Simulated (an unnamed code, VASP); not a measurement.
**Sn2C: VASP beside the unnamed code**

Wanted: the spread between two codes on one cell, functional and k mesh. The cell is generated by rule, not measured, and may not be a known phase. The cell is taken from a series of runs on this material, whose earlier steps may have relaxed, scaled, displaced or heated it; both programs get it as it stands.

Main program and level: unnamed code; plane waves, with VASP 6.6.1 beside it; single point at PBEsol.

The structure was built from a prototype and need not be the compound's stable phase.

**1. Starting point**

It takes space group Pn-3m (No. 224, cubic). The conventional cell has a = 5.284 Å, b = 5.284 Å, c = 5.284 Å, α = 90.00°, β = 90.00°, γ = 90.00°. Nearest to C lie 4 Sn at 2.29 Å. Nearest to Sn lie 2 C at 2.29 Å. Farther neighbours are not listed.

Coordinates:

```xyz
6
Lattice="5.2839 0.0000 0.0000 0.0000 5.2839 0.0000 0.0000 0.0000 5.2839" Properties=species:S:1:pos:R:3 pbc="T T T"
C     5.2839    0.0000    5.2839
C     2.6420    2.6420    2.6420
Sn    1.3210    1.3210    1.3210
Sn    3.9629    3.9629    1.3210
Sn    3.9629    1.3210    3.9629
Sn    1.3210    3.9629    3.9629
```

**2. VASP: single point, PBEsol**

With cell and atoms fixed, the geometry can't cause a difference; cores, projectors, grids and the points listed under the comparison can.

Lines of VASP's logs that name or quote its potential files are left out.

The input, INCAR:

```
SYSTEM = Sn2C
PREC = Accurate
ENCUT = 600
EDIFF = 1E-06
NELM = 120
ISMEAR = 0
SIGMA = 0.1
LREAL = .FALSE.
ALGO = Normal
GGA = PS
NBANDS = 39
LORBIT = 11
LWAVE = .FALSE.
LCHARG = .FALSE.
ISIF = 2
LASPH = .TRUE.
GGA_COMPAT = .FALSE.
KPAR = 2
```

The input, POSCAR:

```
Sn2C
1.0
    5.2839100000      0.0000000000      0.0000000000
    0.0000000000      5.2839100000      0.0000000000
    0.0000000000      0.0000000000      5.2839100000
C Sn
2 4
Direct
    1.0000000000      0.0000000000      1.0000000000
    0.5000000000      0.5000000000      0.5000000000
    0.2500000000      0.2500000000      0.2500000000
    0.7500000000      0.7500000000      0.2500000000
    0.7500000000      0.2500000000      0.7500000000
    0.2500000000      0.7500000000      0.7500000000
```

The input, KPOINTS:

```
Automatic mesh
0
Gamma
4 4 4
0 0 0
```

Potentials, in the order of the species: C and Sn_d (PBE family, release 64).

Launch:

```bash
mpirun -np 2 vasp_std
```

Numbers of over 12 decimals in the logs are rounded to 6 here.

What it wrote:

```text
[banner, memory and clock lines left out]
running    2 mpi-ranks, on    1 nodes
 distrk:  each k-point on    1 cores,    2 groups
 distr:  one band on    1 cores,    1 groups

 POSCAR found type information on POSCAR C Sn
 POSCAR found :  2 types and       6 ions
|                                                                             |
|               ----> ADVICE to this user running VASP <----                  |
|                                                                             |
|     You enforced a specific xc type in the INCAR file but a different       |
|     [... a line on the potential file left out ...]
|     I HOPE YOU KNOW WHAT YOU ARE DOING!                                     |
|                                                                             |

 LDA part: xc-table for (Slater+PW92), standard interpolation
 POSCAR, INCAR and KPOINTS ok, starting setup
 FFT: planning ... GRIDC
 FFT: planning ... GRID_SOFT
 FFT: planning ... GRID
 WAVECAR not read
 entering main loop
       N       E                     dE             d eps       ncg     rms          rms(c)
DAV:   1     0.701150186518E+03    0.70115E+03   -0.34051E+04   815   0.260E+03
DAV:   2     0.773180568345E+02   -0.62383E+03   -0.60877E+03   780   0.678E+02
DAV:   3    -0.236134356715E+02   -0.10093E+03   -0.97513E+02   894   0.217E+02
DAV:   4    -0.309700794498E+02   -0.73566E+01   -0.71556E+01   932   0.574E+01
DAV:   5    -0.312333150532E+02   -0.26324E+00   -0.26289E+00   929   0.111E+01    0.911E+00
DAV:   6    -0.286770606664E+02    0.25563E+01   -0.17094E+01  1035   0.184E+01    0.426E+00
DAV:   7    -0.284841441202E+02    0.19292E+00   -0.24753E+00   836   0.589E+00    0.238E+00
DAV:   8    -0.284931087136E+02   -0.89646E-02   -0.10891E+00  1141   0.355E+00    0.106E+00
DAV:   9    -0.284519165477E+02    0.41192E-01   -0.13685E-01   972   0.158E+00    0.321E-01
DAV:  10    -0.284519483610E+02   -0.31813E-04   -0.22561E-02   851   0.598E-01    0.936E-02
DAV:  11    -0.284519680241E+02   -0.19663E-04   -0.15377E-03  1092   0.159E-01    0.335E-02
DAV:  12    -0.284519899318E+02   -0.21908E-04   -0.82948E-05   919   0.385E-02    0.357E-02
DAV:  13    -0.284519666368E+02    0.23295E-04   -0.44451E-05   803   0.313E-02    0.111E-02
DAV:  14    -0.284519643826E+02    0.22542E-05   -0.18523E-05   796   0.137E-02    0.283E-03
DAV:  15    -0.284519644443E+02   -0.61686E-07   -0.61392E-07   519   0.625E-03
   1 F= -.28451964E+02 E0= -.28422552E+02  d E =-.588247E-01
```

Parts of OUTCAR (step 2):

```text
ion  position               nearest neighbor table
   1  0.000  0.000  0.000-   3 2.29   4 2.29   5 2.29   6 2.29
   2  0.500  0.500  0.500-   3 2.29   4 2.29   5 2.29   6 2.29
   3  0.250  0.250  0.250-   1 2.29   2 2.29   4 3.74   5 3.74   6 3.74   5 3.74   6 3.74   4 3.74
                             6 3.74   6 3.74   4 3.74   5 3.74   5 3.74   4 3.74
   4  0.750  0.750  0.250-   1 2.29   2 2.29   3 3.74   5 3.74   6 3.74   5 3.74   6 3.74   3 3.74
                             5 3.74   5 3.74   3 3.74   6 3.74   6 3.74   3 3.74
   5  0.750  0.250  0.750-   1 2.29   2 2.29   3 3.74   4 3.74   6 3.74   3 3.74   4 3.74   4 3.74
                             6 3.74   4 3.74   3 3.74   6 3.74   3 3.74   6 3.74
   6  0.250  0.750  0.750-   1 2.29   2 2.29   3 3.74   4 3.74   5 3.74   3 3.74   4 3.74   3 3.74
                             5 3.74   3 3.74   4 3.74   5 3.74   4 3.74   5 3.74

  LATTYP: Found a simple cubic cell.
 ALAT       =     5.2839100000

 Subroutine GETGRP returns: Found 48 space group operations
 (whereof 24 operations were pure point group operations)

The static configuration has the point symmetry T_d .
 The point group associated with its full space group is O_h .

 Found     10 irreducible k-points:

   k-points           NKPTS =     10   k-points in BZ     NKDIM =     10   number of bands    NBANDS=     39

   dimension x,y,z NGX =    42 NGY =   42 NGZ =   42
   dimension x,y,z NGXF=    84 NGYF=   84 NGZF=   84

   ENCUT  =  600.0 eV  44.10 Ry    6.64 a.u.  10.55 10.55 10.55*2*pi/ulx,y,z

   NELECT =      64.0000    total number of electrons

 k-points in reciprocal lattice and weights: Automatic mesh
   0.00000000  0.00000000  0.00000000       0.016
   0.25000000  0.00000000  0.00000000       0.094
   0.50000000  0.00000000  0.00000000       0.047
   0.25000000  0.25000000  0.00000000       0.188
   0.50000000  0.25000000  0.00000000       0.188
   0.50000000  0.50000000  0.00000000       0.047
   0.25000000  0.25000000  0.25000000       0.125
   0.50000000  0.25000000  0.25000000       0.188
   0.50000000  0.50000000  0.25000000       0.094
   0.50000000  0.50000000  0.50000000       0.016

 average (electrostatic) potential at core
       1 -49.9577       2 -49.9577       3-101.0808       4-101.0808       5-101.0808
       6-101.0808

 E-fermi :   5.7664

 k-point     1 :       0.0000    0.0000    0.0000
  band No.  band energies     occupation
    ...
     27       2.3216      2.00000
     28       2.3216      2.00000
     29       2.3216      2.00000
     30       3.0585      2.00000
     31       3.0585      2.00000
     32       7.2664      0.00000
     33       7.2664      0.00000
     34       7.2664      0.00000
     35       7.3216      0.00000
     36       7.3216      0.00000
    ...

 k-point     2 :       0.2500    0.0000    0.0000
  band No.  band energies     occupation
    ...
     27       2.2535      2.00000
     28       2.2535      2.00000
     29       3.4211      2.00000
     30       3.6573      2.00000
     31       4.1971      2.00000
     32       6.0824      0.00001
     33       6.3296      0.00000
     34       6.3296      0.00000
     35       6.7344      0.00000
     36       7.7065      0.00000
    ...

 k-point     3 :       0.5000    0.0000    0.0000
  band No.  band energies     occupation
    ...
     28       2.1619      2.00000
     29       4.4769      2.00000
     30       4.4769      2.00000
     31       5.2735      2.00000
     32       5.2735      2.00000
     33       6.1328      0.00000
     34       6.1328      0.00000
     35       6.6765      0.00000
     36       6.6765      0.00000
     37       7.2134      0.00000
    ...

  Total       -6.2398859     -6.2398859     -6.2398859     -0.0000000     -0.0000000      0.0000000
  in kB      -67.7674272    -67.7674272    -67.7674272     -0.0000000     -0.0000000      0.0000000
  external PRESSURE =     -67.7674272 kB  Pullay stress =       0.0000000 kB

  energy-cutoff  :      600.00
  volume of cell :      147.53
      direct lattice vectors                 reciprocal lattice vectors
     5.283910000  0.000000000  0.000000000     0.189253791  0.000000000  0.000000000
     0.000000000  5.283910000  0.000000000     0.000000000  0.189253791  0.000000000
     0.000000000  0.000000000  5.283910000     0.000000000  0.000000000  0.189253791

 POSITION                                       TOTAL-FORCE (eV/Angst)
 -----------------------------------------------------------------------------------
      0.00000      0.00000      0.00000         0.000000     -0.000000     -0.000000
      2.64195      2.64195      2.64195         0.000000     -0.000000     -0.000000
      1.32098      1.32098      1.32098         0.000000     -0.000000     -0.000000
      3.96293      3.96293      1.32098         0.000000      0.000000      0.000000
      3.96293      1.32098      3.96293        -0.000000      0.000000     -0.000000
      1.32098      3.96293      3.96293        -0.000000     -0.000000      0.000000
 -----------------------------------------------------------------------------------
    total drift:                                0.000000      0.000000     -0.000000

  FREE ENERGIE OF THE ION-ELECTRON SYSTEM (eV)
  ---------------------------------------------------
  free  energy   TOTEN  =       -28.4519644443 eV

  energy  without entropy=      -28.3931397145  energy(sigma->0) =      -28.42255208

 total charge
# of ion       s       p       d       tot
------------------------------------------
    1        0.953   1.247   0.000   2.200
    2        0.953   1.247   0.000   2.200
    3        1.210   0.924  10.004  12.138
    4        1.210   0.924  10.004  12.138
    5        1.210   0.924  10.004  12.138
    6        1.210   0.924  10.004  12.138
--------------------------------------------------
tot          6.746   6.190  40.015  52.951

[... 3 further parts left out ...]
```

The k-mesh is coarse for a metal.

The run ends at a pressure of -6.78 GPa.

**3. The unnamed code: single point, PBEsol**

The unnamed code runs on its default PAW (the set named soft_2) files.

The same cell, functional, mesh and smearing now go to the unnamed code, which takes its cutoff from its data sets.

The input, input.yaml:

```yaml
crystal:
  lattice:
    - [5.28391, 0.0, 0.0]
    - [0.0, 5.28391, 0.0]
    - [0.0, 0.0, 5.28391]
  atoms:
    - { symbol: C, position: [0.0, 0.0, 0.0] }
    - { symbol: C, position: [0.5, 0.5, 0.5] }
    - { symbol: Sn, position: [0.25, 0.25, 0.25] }
    - { symbol: Sn, position: [0.75, 0.75, 0.25] }
    - { symbol: Sn, position: [0.75, 0.25, 0.75] }
    - { symbol: Sn, position: [0.25, 0.75, 0.75] }
kpoints:
  mp_grid: { grid: [4, 4, 4] }
hamiltonian:
  xc: pbesol
scf:
  occupations: { method: gaussian, width: 0.1 }
output:
  forces: true
  stress: true
  eigenvalues: true
```

Launch:

```bash
dft run input.yaml --threads 8 --pin off --max-ram 14336MiB --backend cpu --events-out ev --progress --plain --runs-dir out
```

What it wrote:

```text
Engine: dft, aarch64-unknown-linux-gnu
Pseudopotentials: kind: paw
Pseudopotential: C, paw, valence charge 4, recommended cutoff 420 eV (normal), C.paw
Pseudopotential: Sn, paw, valence charge 14, recommended cutoff 420 eV (normal), Sn.paw
Functional definition: PBEsol
  exchange = pbesol_x
  correlation = pbesol_c
Crystal: 6 atoms, lattice volume = 147.525 Å³
Basis set: ecut = 420 eV, 2897 PW (Γ), exchange–correlation on 72×72×72 points (8 copies of the dense FFT grid, shifted against one another)
Bands: 39, of which v1, the nominal top of the filled ones, is band 32 counted from 1 (31 counted from 0)
Symmetry: 48 space group operations
Space group: Pn-3m (ITA 224), of the structure as read, at distance tolerance 5.3e-5 Å
k-points: 10 of 64
Non-local potential: C, projectors of the file, l = 0: 2, l = 1: 2, l = 2: 1
Non-local potential: Sn, projectors of the file, l = 0: 2, l = 1: 2, l = 2: 2, l = 3: 2
PAW form: soft (Blöchl's): semilocal exchange-correlation on the pseudo side does not see the compensation charge
PAW frozen core: C, regenerated for the run's functional, and the local potential with it (the file was generated under x = pbe(κ = 0.804, μ = 0.219515), c = pbe(β = 0.066725))
PAW frozen core: Sn, regenerated for the run's functional, and the local potential with it (the file was generated under x = pbe(κ = 0.804, μ = 0.219515), c = pbe(β = 0.066725))
PAW one-centre angular grid: C, 110 points (default); XC on 64 Gauss nodes
PAW one-centre angular grid: Sn, 590 points (default); XC on 64 Gauss nodes
Initial density: superposition of atomic densities (neutral atoms: chi_scale 0, normalization atom), corrected by the library's trained network
Initial wavefunctions: pseudopotential atomic-orbital guess
Functional: x = pbesol(κ = 0.804, μ = 0.123457), c = pbesol(β = 0.046)
SCF iter   1: F=—  HF=-24284.685598 eV  |F-HF|=—  |Δ(HF+E_count)|=         —  Δρ=1.10e-2  dr2=3.29e-1  ethr=1.77e-3  ⟨swp⟩=7.7  Hψ=1686  notcnv=0
preconditioner: auto → Kerker (q_TF=auto, 2.374 Å⁻¹)  [metal: Δε(μ)=0.071 eV  Ē_g=17.220 eV  σ=0.100 eV  W_gap=0.38  n_scr=26 (ndim 8)  ℏωp=24.5 eV  f_vac=0.000  D(μ)=10.92/eV (n_scr^D=122)]
SCF iter   2: F=—  HF=-24284.627580 eV  |F-HF|=—  |Δ(HF+E_count)|=   5.80e-2  Δρ=4.75e-3  dr2=6.95e-2  ethr=5.14e-4  ⟨swp⟩=2.0  Hψ=522  notcnv=0  defer=1
SCF iter   3: F=—  HF=-24284.613779 eV  |F-HF|=—  |Δ(HF+E_count)|=   1.38e-2  Δρ=8.81e-4  dr2=1.15e-3  ethr=1.09e-4  ⟨swp⟩=2.0  Hψ=493  notcnv=0  defer=1
SCF iter   4: F=—  HF=-24284.613756 eV  |F-HF|=—  |Δ(HF+E_count)|=   2.28e-5  Δρ=3.19e-4  dr2=1.81e-4  ethr=1.80e-6  ⟨swp⟩=2.0  Hψ=695  notcnv=0  defer=1
SCF iter   5: F=—  HF=-24284.613670 eV  |F-HF|=—  |Δ(HF+E_count)|=   8.57e-5  Δρ=1.33e-4  dr2=2.45e-5  ethr=2.82e-7  ⟨swp⟩=2.1  Hψ=680  notcnv=0  defer=1
SCF iter   6: F=—  HF=-24284.613707 eV  |F-HF|=—  |Δ(HF+E_count)|=   3.68e-5  Δρ=2.84e-5  dr2=7.09e-7  ethr=3.83e-8  ⟨swp⟩=2.0  Hψ=699  notcnv=0  defer=3
SCF iter   7: F=-24284.613707 eV  HF=-24284.613707 eV  |F-HF|=1.27e-8  |Δ(HF+E_count)|=   4.91e-7  Δρ=4.97e-6  dr2=4.30e-8  ethr=1.56e-10  ⟨swp⟩=11.0  Hψ=1781  notcnv=0
SCF 1 converged in 7 iterations: F = -24284.613707 eV  dr2 = 4.30e-8
  greatest PAW one-centre occupation: 0.992 electrons in one spin orbital (limit 2), on the Sn atom at site 4 (counted from 0), in its partial waves of l = 2
SCF converged after 7 iterations
Free energy (F): -24284.613707 eV
Harris-Foulkes:  -24284.613707 eV  (|F-HF|=1.27e-8)
Internal energy: -24284.554849 eV  (E = F + TS)
E sigma→0 (E₀):  -24284.584278 eV
Entropy (-TS):   -0.058858 eV (-9.810 meV/atom)
Fermi energy:    8.080674 eV
--- Per-component energies (eV) ---
  E_band       = -463.129550
  E_kinetic    = 902.287284
  E_local      = -4160.823659  (includes V_loc(G=0)·N_el)
  E_nonlocal   = -66.101482
  E_hartree    = 2393.829550
  E_xc         = -1603.324632
  E_vxc        = -494.454478  (∫ρ·V_xc dr)
  E_paw        = -16450.267628  (= ΣΔE_a)
  E_vpaw       = -1431.700633  (= ΣTr[D̂ρ^β])
  E_aug_tail   = 0.000006  (compensation charges beyond the density's cutoff)
  E_ewald      = -5301.335848
  E_core_change = 1.181560  (= ΣΔE_core)
  E_smearing   = -0.058858  (= −TS)
  E_closure    = 0.000000  (closes the sum)
  Σ components = -24284.613707   (vs F -24284.613707, Δ=0.00e0)
--- Forces (eV/Å), atoms counted from 1 ---
  atom   1  C      0.00000000    -0.00000000     0.00000000
  atom   2  C      0.00000000    -0.00000000     0.00000000
  atom   3  Sn     0.00000000     0.00000000    -0.00000000
  atom   4  Sn     0.00000000     0.00000000    -0.00000000
  atom   5  Sn     0.00000000    -0.00000000    -0.00000000
  atom   6  Sn     0.00000000    -0.00000000     0.00000000
  max |Σ_I F_I| component: 4.63e-18 eV/Å
--- Stress (GPa, compression-positive) ---
       -6.765627       0.000000      -0.000000
        0.000000      -6.765627       0.000000
        0.000000       0.000000      -6.765627
  P = ⅓ Tr σ = -6.7656 GPa (-67.656 kbar)
--- Band table (eV; the first three rows and the last of 10) ---
  k-point 0: bands = [... 28 lower, 4.6328, 5.3761, 5.3761, 9.5780, 9.5780, 9.5780, 9.6402, 9.6402, ... 3 higher]
  k-point 1: bands = [... 28 lower, 5.7386, 5.9678, 6.5143, 8.4002, 8.6442, 8.6442, 9.0458, 10.0222, ... 3 higher]
  k-point 2: bands = [... 28 lower, 6.7944, 6.7944, 7.5841, 7.5841, 8.4463, 8.4463, 8.9938, 8.9938, ... 3 higher]
  k-point 9: bands = [... 28 lower, 6.8561, 7.7197, 7.7197, 7.7197, 9.0830, 9.0830, 9.0830, 11.7099, ... 3 higher]
```

Run time: 1.1 s. Hardware: 8 threads of Arm Neoverse V2, shared host; peak memory 0.57 GiB.

The run ends at a pressure of -6.77 GPa.

**4. Side by side**

Known differences besides the potentials themselves: the cutoff is 420 eV in the unnamed code and 600 eV in VASP; the unnamed code makes its cores anew for this functional, VASP keeps those of its PBE data sets. Total energies have different zeros and are not compared.

Both answers:

| quantity | unnamed code | VASP | difference |
| --- | --- | --- | --- |
| pressure (GPa) | -6.77 | -6.78 | +0.01 |

**5. VASP: single point, PBEsol**

With cell and atoms fixed, the geometry can't cause a difference; cores, projectors, grids and the points listed under the comparison can.

Edit INCAR of step 2 so:

```diff
@@ -5,4 +5,4 @@
 NELM = 120
-ISMEAR = 0
-SIGMA = 0.1
+ISMEAR = 1
+SIGMA = 0.2
 LREAL = .FALSE.
@@ -10,3 +10,3 @@
 GGA = PS
-NBANDS = 39
+NBANDS = 79
 LORBIT = 11
```

The input, POSCAR:

```
Sn2C
1.0
   -5.0213021337      0.0000000000      0.0000000000
    0.0000000000     -5.0213021337     -5.0213021337
    0.0000000000     -5.0213021337      5.0213021337
C Sn
4 8
Direct
    0.0000000000      0.5039830306      0.5039830306
    0.0000000000      0.9960169694      0.9960169694
    0.5000000000      0.9960169694      0.5039830306
    0.5000000000      0.5039830306      0.9960169694
    0.7500000000      0.2500000000      0.4982645762
    0.7500000000      0.7500000000      0.0017354238
    0.2500000000      0.0017354238      0.2500000000
    0.2500000000      0.4982645762      0.7500000000
    0.2500000000      0.0017354238      0.7500000000
    0.2500000000      0.4982645762      0.2500000000
    0.7500000000      0.7500000000      0.4982645762
    0.7500000000      0.2500000000      0.0017354238
```

The input, KPOINTS:

```
Automatic mesh
0
Gamma
8 6 6
0 0 0
```

Launch:

```bash
mpirun -np 2 vasp_std
```

What it wrote:

```text
[banner, memory and clock lines left out]
running    2 mpi-ranks, on    1 nodes
[...]
[... a notice as in an earlier step ...]

 LDA part: xc-table for (Slater+PW92), standard interpolation
 POSCAR, INCAR and KPOINTS ok, starting setup
[...]
entering main loop
       N       E                     dE             d eps       ncg     rms          rms(c)
DAV:   1     0.173299547047E+04    0.17330E+04   -0.63155E+04  8571   0.271E+03
DAV:   2     0.291860324636E+03   -0.14411E+04   -0.13980E+04  7900   0.795E+02
DAV:   3    -0.290760119738E+02   -0.32094E+03   -0.30717E+03  8410   0.267E+02
DAV:   4    -0.631519600976E+02   -0.34076E+02   -0.32621E+02  9456   0.838E+01
[...]
DAV:  13    -0.583397714189E+02   -0.62450E-05   -0.79774E-05  9756   0.336E-02    0.183E-02
DAV:  14    -0.583397653601E+02    0.60588E-05   -0.18366E-05  8429   0.200E-02    0.466E-03
DAV:  15    -0.583397651996E+02    0.16049E-06   -0.30764E-06  6451   0.853E-03
   1 F= -.58339765E+02 E0= -.58336485E+02  d E =-.984187E-02
```

OUTCAR, selected parts (step 5):

```text
  Total        0.1967826     -0.2203743     -0.2203743      0.0000000      0.0000000      0.0000000
  in kB        1.2451404     -1.3944162     -1.3944162      0.0000000      0.0000000      0.0000000
  external PRESSURE =      -0.5145640 kB  Pullay stress =       0.0000000 kB

 POSITION                                       TOTAL-FORCE (eV/Angst)
 -----------------------------------------------------------------------------------
      0.00000     -5.06130      0.00000        -0.000000     -0.017121     -0.000000
      0.00000    -10.00260      0.00000        -0.000000      0.017121     -0.000000
     -2.51065     -7.53195     -2.47065         0.000000     -0.000000      0.017121
     -2.51065     -7.53195      2.47065         0.000000     -0.000000     -0.017121
     -3.76598     -3.75726      1.24661        -0.000000      0.104484     -0.104484
     -3.76598     -3.77469     -3.75726        -0.000000     -0.131230      0.131230
     -1.25533     -1.26404      1.24661        -0.000000     -0.104484     -0.104484
     -1.25533     -6.26791      1.26404        -0.000000      0.131230      0.131230
     -1.25533     -3.77469      3.75726        -0.000000     -0.131230     -0.131230
     -1.25533     -3.75726     -1.24661        -0.000000      0.104484      0.104484
     -3.76598     -6.26791     -1.26404        -0.000000      0.131230     -0.131230
     -3.76598     -1.26404     -1.24661        -0.000000     -0.104484      0.104484
 -----------------------------------------------------------------------------------
    total drift:                               -0.000000     -0.000000     -0.000000

  FREE ENERGIE OF THE ION-ELECTRON SYSTEM (eV)
  ---------------------------------------------------
  free  energy   TOTEN  =       -58.3397651996 eV

  energy  without entropy=      -58.3299233319  energy(sigma->0) =      -58.33648458

[... 3 further parts left out ...]
[key lines of the parts left out:]
E-fermi :   7.3901
```

The run ends at a pressure of -0.05 GPa, with forces up to 0.19 eV/Å.

(Part 1 of 2 ends here.)

[Lines on the potential files, build, host, timing and source positions are cut from VASP's logs without a mark.]

[Logs are printed without paths, hosts, clocks, repeated set-up lines and the standing remarks that a program may print on its own settings, such as how far it seeks lower states.]

[Hosts, paths, dates, database ids (printed as entryN), source tags and the programs' standing remarks are cut or masked in the printed files.]
